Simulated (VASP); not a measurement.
# H4BrN (F-43m) in VASP: notebook

Runs on H4BrN. Level: r2SCAN+rVV10. Tasks: single point.

All numbers are computed with VASP 6.6.1; they aren't measurements. Logs are shortened: lines on timing, memory, paths and dates and some standing lists are left out, and cuts for length are marked.

**1. The cell of the first run**

It takes space group F-43m (No. 216, cubic). Conventional cell: a = 5.766 Å, b = 5.766 Å, c = 5.766 Å, α = 90.00°, β = 90.00°, γ = 90.00°. H (site symmetry 3m) has 3 H at 1.17 Å within 1.6 Å. Br (site symmetry -43m) has 4 N at 2.50 Å and 24 H at 2.54 to 3.35 Å within 3.4 Å. Within 3.3 Å of N (site symmetry -43m) lie 16 H at 2.36 to 3.21 Å and 4 Br at 2.50 Å.

**2. Single point, r2SCAN+rVV10**

Contents of POSCAR:

```
H4BrN
1.0
    0.0000000000      2.8830465475      2.8830465475
    2.8830465475      0.0000000000      2.8830465475
    2.8830465475      2.8830465475      0.0000000000
H Br N
4 1 1
Direct
    0.3217384307      0.3217384307      0.3217384307
    1.0347847079      0.3217384307      0.3217384307
    0.3217384307      0.3217384307      1.0347847079
    0.3217384307      1.0347847079      0.3217384307
    0.7500000000      0.7500000000      0.7500000000
    0.0000000000      0.0000000000      0.0000000000
```

Contents of INCAR.step1:

```
PREC = Accurate
ENCUT = 660
ISMEAR = -1
SIGMA = 0.03
LREAL = F
LASPH = T
NELM = 120
NBANDS = 17
GGA = PE
ALGO = Normal
EDIFF = 1E-5
LWAVE = T
LCHARG = F
GGA_COMPAT = F
```

Contents of INCAR.step2:

```
PREC = Accurate
ENCUT = 660
EDIFF = 1E-6
ISMEAR = -1
SIGMA = 0.03
LREAL = F
LASPH = T
NELM = 120
ALGO = Normal
ISIF = 2
LWAVE = F
LCHARG = T
METAGGA = R2SCAN
LMIXTAU = T
LUSE_VDW = T
IVDW_NL = 2
BPARAM = 11.95
CPARAM = 0.0093
LELF = T
LVHAR = T
NBANDS = 17
ISTART = 1
GGA_COMPAT = F
```

Contents of KPOINTS:

```
regular mesh
0
Gamma
  8 8 8
```

Potentials or basis: VASP PAW PBE potentials, release 64 (H, Br, N).

Started as:

```sh
$ cat potpaw_PBE.64/H/POTCAR potpaw_PBE.64/Br/POTCAR potpaw_PBE.64/N/POTCAR > POTCAR
$ cp INCAR.step1 INCAR
$ mpirun -np 1 vasp_std > vasp.out
$ cp INCAR.step2 INCAR
$ mpirun -np 1 vasp_std > vasp.out
```

OUTCAR:

```text
PREC = Accurate
   ENCUT = 660
   EDIFF = 1E-6
   ISMEAR = -1
   LREAL = F
   LASPH = T
   NELM = 120
   ISIF = 2
   METAGGA = R2SCAN
   IVDW_NL = 2
   BPARAM = 11.95
   ISTART = 1

 ion  position               nearest neighbor table
   1  0.322  0.322  0.322-
   2  0.035  0.322  0.322-
   3  0.322  0.322  0.035-
   4  0.322  0.035  0.322-
   5  0.750  0.750  0.750-
   6  0.000  0.000  0.000-

  LATTYP: Found a face centered cubic cell.
 ALAT       =     5.7660930950

  Lattice vectors:

 A1 = (   0.0000000000,   2.8830465475,   2.8830465475)
 A2 = (   2.8830465475,   0.0000000000,   2.8830465475)
 A3 = (   2.8830465475,   2.8830465475,   0.0000000000)

Analysis of symmetry for initial positions (statically):
=====================================================================
 Subroutine PRICEL returns:
 Original cell was already a primitive cell.

 Routine SETGRP: Setting up the symmetry group for a
 face centered cubic supercell.

 Subroutine GETGRP returns: Found 24 space group operations
 (whereof 24 operations were pure point group operations)
 out of a pool of 48 trial point group operations.

The static configuration has the point symmetry T_d .

Analysis of symmetry for dynamics (positions and initial velocities):
=====================================================================
 Subroutine PRICEL returns:
 Original cell was already a primitive cell.

 Routine SETGRP: Setting up the symmetry group for a
 face centered cubic supercell.

 Subroutine GETGRP returns: Found 24 space group operations
 (whereof 24 operations were pure point group operations)
 out of a pool of 48 trial point group operations.

The dynamic configuration has the point symmetry T_d .

 Subroutine INISYM returns: Found 24 space group operations
 (whereof 24 operations are pure point group operations),
 and found     1 'primitive' translations

----------------------------------------------------------------------------------------

                                     Primitive cell

  volume of cell :      47.9275

  direct lattice vectors                    reciprocal lattice vectors
     0.000000000  2.883046547  2.883046547    -0.173427654  0.173427654  0.173427654
     2.883046547  0.000000000  2.883046547     0.173427654 -0.173427654  0.173427654
     2.883046547  2.883046547  0.000000000     0.173427654  0.173427654 -0.173427654

  length of vectors
     4.077243528  4.077243528  4.077243528     0.300385509  0.300385509  0.300385509

  position of ions in fractional coordinates (direct lattice)
     0.321738431  0.321738431  0.321738431
     0.034784708  0.321738431  0.321738431
     0.321738431  0.321738431  0.034784708
     0.321738431  0.034784708  0.321738431
     0.750000000  0.750000000  0.750000000
     0.000000000  0.000000000  0.000000000

  ion indices of the primitive-cell ions
   primitive index   ion index
                 1           1
                 2           2
                 3           3
                 4           4
                 5           5
                 6           6

----------------------------------------------------------------------------------------

 KPOINTS: regular mesh

Automatic generation of k-mesh.
 Grid dimensions read from file:
 generate k-points for:    8    8    8

 Generating k-lattice:

  Cartesian coordinates                     Fractional coordinates (reciprocal lattice)
    -0.021678457  0.021678457  0.021678457     0.125000000  0.000000000  0.000000000
     0.021678457 -0.021678457  0.021678457     0.000000000  0.125000000  0.000000000
     0.021678457  0.021678457 -0.021678457     0.000000000  0.000000000  0.125000000

  Length of vectors
     0.037548189  0.037548189  0.037548189

  Shift w.r.t. Gamma in fractional coordinates (k-lattice)
     0.000000000  0.000000000  0.000000000

 Subroutine IBZKPT returns following result:
 ===========================================

 Found     29 irreducible k-points:

 Following reciprocal coordinates:
            Coordinates               Weight
  0.000000  0.000000  0.000000      1.000000
  0.125000  0.000000  0.000000      8.000000
  0.250000  0.000000  0.000000      8.000000
  0.375000  0.000000  0.000000      8.000000
  0.500000  0.000000  0.000000      4.000000
  0.125000  0.125000  0.000000      6.000000
[... 16 lines left out ...]
  0.500000  0.250000  0.125000     48.000000
 -0.375000  0.250000  0.125000     24.000000
 [... further k-points ...]
   k-points           NKPTS =     29   k-points in BZ     NKDIM =     29   number of bands    NBANDS=     17
   number of dos      NEDOS =    301   number of ions     NIONS =      6
   total plane-waves  NPLWV =  46656
   dimension x,y,z NGX =    36 NGY =   36 NGZ =   36
   dimension x,y,z NGXF=    72 NGYF=   72 NGZF=   72
   ions per type =               4   1   1
   NGX,Y,Z   is equivalent  to a cutoff of  14.68, 14.68, 14.68 a.u.
   NGXF,Y,Z  is equivalent  to a cutoff of  29.36, 29.36, 29.36 a.u.
 SYSTEM =  unknown system
   PREC   = accura    normal or accurate (medium, high low for compatibility)
   ISTART =      1    job   : 0-new  1-cont  2-samecut
   ICHARG =      0    charge: 1-file 2-atom 10-const
   ISPIN  =      1    spin polarized calculation?
   LNONCOLLINEAR =      F non collinear calculations
   LSORBIT =      F    spin-orbit coupling
   LASPH  =      T    aspherical Exc in radial PAW
   ENCUT  =  660.0 eV  48.51 Ry    6.96 a.u.   8.54  8.54  8.54*2*pi/ulx,y,z
   NELM   =    120;   NELMIN=  2; NELMDL=  0     # of ELM steps
   EDIFF  = 0.1E-05   stopping-criterion for ELM
   LREAL  =      F    real-space projection
   EDIFFG = 0.1E-04   stopping-criterion for IOM
   NSW    =      0    number of steps for IOM
   IBRION =     -1    ionic relax: 0-MD 1-quasi-New 2-CG
   NFREE  =      0    steps in history (QN), initial steepest desc. (CG)
   ISIF   =      2    stress and relaxation
   ISYM   =      2    0-nonsym 1-usesym 2-fastsym
   POTIM  = 0.5000    time-step for ionic-motion
   TEBEG  =    0.0;   TEEND  =   0.0 temperature during run
   PSTRESS=    0.0 pullay stress
   NELECT =      16.0000    total number of electrons
   NUPDOWN=      -1.0000    fix difference up-down
   EMIN   =  10.00;   EMAX   =-10.00  energy-range for DOS
   EFERMI =   0.00;   METHOD = LEGACY
   ISMEAR =    -1;   SIGMA  =   0.03  broadening in eV -4-tet -1-fermi 0-gaus
   EFERMI_NEDOS =   21; number of points for ismear=-14 and -15
   IALGO  =     38    algorithm
   IMIX   =      4    mixing-type and parameters
     AMIX     =   0.40;   BMIX     =  1.00
     AMIX_MAG =   1.60;   BMIX_MAG =  1.00
  volume/ion in A,a.u.               =       7.99        53.91
  Fermi-wavevector in a.u.,A,eV,Ry     =   1.135673  2.146110 17.548147  1.289752
  Thomas-Fermi vector in A             =   2.272378
   LORBIT       =      0    0 simple, 1 ext, 2 COOP (PROOUT), +10 PAW based schemes
   METAGGA = R2SCAN    functional components
   LHFCALC =     F    Hartree Fock is set to
   AEXX    =    0.0000 exact exchange contribution
   IVDW_NL    =     2    kernel type
   BPARAM     =11.9500
   IVDW    =     0    specifies the selected vdW correction
   LEPSILON=     F    determine dielectric tensor
   LRPA    =     F    only Hartree local field effects (RPA)
 non-spin polarized calculation
  energy-cutoff  :      660.00
  volume of cell :       47.93
 maximum number of plane-waves:      1868
 NGX is ok and might be reduce to    36
   NGX = 17   NGY = 17   NGZ = 17

 number of electron      16.0000000 magnetization

 Free energy of the ion-electron system (eV)
  ---------------------------------------------------
  ext. energy  EPLUGINS =         0.00000000
  ---------------------------------------------------
  free energy    TOTEN  =       -24.44864012 eV

  energy without entropy =      -24.44111587  energy(sigma->0) =      -24.44487800

 E-fermi :   3.4746     XC(G=0): -10.7072

 val. band max:        3.4346919766   @ k =   0.5000   0.1250   0.0000
 cond. band min:       3.4783816077   @ k =  -0.3750   0.1250   0.0000
 fundamental gap:      0.0436896311
 Fermi energy:         3.4746236349

 k-point     1 :       0.0000    0.0000    0.0000
  band No.  band energies     occupation
      1     -15.1311      2.00000
      2      -9.1952      2.00000
      3      -7.7100      2.00000
      4      -0.7537      2.00000
      5      -0.7537      2.00000
      6      -0.7537      2.00000
[... 9 lines left out ...]
     16      15.9212      0.00000
     17      15.9212      0.00000

 k-point     2 :       0.1250    0.0000    0.0000
  band No.  band energies     occupation
      1     -14.9911      2.00000
      2      -9.4084      2.00000
      3      -7.8601      2.00000
      4      -0.9440      2.00000
      5      -0.8850      2.00000
      6      -0.8850      2.00000
[... 9 lines left out ...]
     16      15.4535      0.00000
     17      15.8973      0.00000

 k-point     3 :       0.2500    0.0000    0.0000
  band No.  band energies     occupation
      1     -14.5965      2.00000
      2      -9.9907      2.00000
      3      -8.2241      2.00000
      4      -1.1309      2.00000
      5      -1.1309      2.00000
      6      -0.9765      2.00000
[... 9 lines left out ...]
     16      15.5106      0.00000
     17      15.8139      0.00000

 k-point     4 :       0.3750    0.0000    0.0000
  band No.  band energies     occupation
      1     -14.0603      2.00000
      2     -10.7485      2.00000
      3      -8.5456      2.00000
      4      -1.3155      2.00000
      5      -1.3155      2.00000
      6      -0.7803      2.00000
[... 9 lines left out ...]
     16      17.2220      0.00000
     17      17.2220      0.00000
[... 343 lines left out ...]
      1     -14.2723      2.00000
      2     -10.2630      2.00000
      3      -8.5905      2.00000
      4      -2.1268      2.00000
      5      -1.5488      2.00000
      6      -0.4541      2.00000
[... 9 lines left out ...]
     16      16.0166      0.00000
     17      16.4547      0.00000

 k-point    23 :       0.5000    0.2500    0.1250
  band No.  band energies     occupation
      1     -13.7925      2.00000
      2     -10.7623      2.00000
      3      -8.9976      2.00000
      4      -2.5013      2.00000
      5      -1.5118      2.00000
      6      -0.4037      2.00000
[... 9 lines left out ...]
     16      16.9852      0.00000
     17      17.8406      0.00000

 k-point    24 :      -0.3750    0.2500    0.1250
  band No.  band energies     occupation
      1     -13.5251      2.00000
      2     -11.0464      2.00000
      3      -9.1598      2.00000
      4      -2.6342      2.00000
      5      -1.5343      2.00000
      6      -0.3042      2.00000
[... 9 lines left out ...]
     16      17.4381      0.00000
     17      18.0389      0.00000

 [... further k-points ...]

------------------------ aborting loop because EDIFF is reached ----------------------------------------

  FORCE on cell =-STRESS in cart. coord.  units (eV):
  Direction    XX          YY          ZZ          XY          YZ          ZX
  --------------------------------------------------------------------------------------
  -------------------------------------------------------------------------------------
  Total        0.0200086      0.0200086      0.0200086      0.0000000      0.0000000      0.0000000
  in kB        0.6688714      0.6688714      0.6688714      0.0000000      0.0000000      0.0000000
  external PRESSURE =       0.6688714 kB  Pullay stress =       0.0000000 kB

 VOLUME and BASIS-vectors are now :
 -----------------------------------------------------------------------------
  energy-cutoff  :      660.00
  volume of cell :       47.93
      direct lattice vectors                 reciprocal lattice vectors
     0.000000000  2.883046547  2.883046547    -0.173427654  0.173427654  0.173427654
     2.883046547  0.000000000  2.883046547     0.173427654 -0.173427654  0.173427654
     2.883046547  2.883046547  0.000000000     0.173427654  0.173427654 -0.173427654

 POSITION                                       TOTAL-FORCE (eV/Angst)
 -----------------------------------------------------------------------------------
      1.85517      1.85517      1.85517         0.005316      0.005316      0.005316
      1.85517      1.02787      1.02787         0.005316     -0.005316     -0.005316
      1.02787      1.02787      1.85517        -0.005316     -0.005316      0.005316
      1.02787      1.85517      1.02787        -0.005316      0.005316     -0.005316
      4.32457      4.32457      4.32457         0.000000     -0.000000     -0.000000
      0.00000      0.00000      0.00000         0.000000     -0.000000     -0.000000
 -----------------------------------------------------------------------------------
    total drift:                               -0.000000     -0.000000     -0.000000

  FREE ENERGIE OF THE ION-ELECTRON SYSTEM (eV)
  ---------------------------------------------------
  free  energy   TOTEN  =       -24.4486401222 eV

  energy  without entropy=      -24.4411158748  energy(sigma->0) =      -24.44487800
```

Wall time 3 min (1 thread of Intel Xeon (Emerald Rapids), shared host); peak memory 0.41 GiB.

What came out:

| Item | Value |
| --- | --- |
| Free energy | -24.4486 eV |
| Pressure | 0.1 GPa |
| Largest force | 0.009 eV/Å |
| Band gap on the k mesh | zero (bands 8 and 9 overlap by 2.71 eV) |

Forces in eV/Å, atoms in the order of the input:
```
H    0.005  0.005  0.005
H    0.005 -0.005 -0.005
H   -0.005 -0.005  0.005
H   -0.005  0.005 -0.005
Br   0.000  0.000  0.000
N    0.000  0.000  0.000
```

Caveat: the PAW data sets were made with another functional, which shifts forces and pressure a little.

[end of part 1 of 2]

The gap in the log of VASP goes by the Fermi energy; the results here count the filled bands.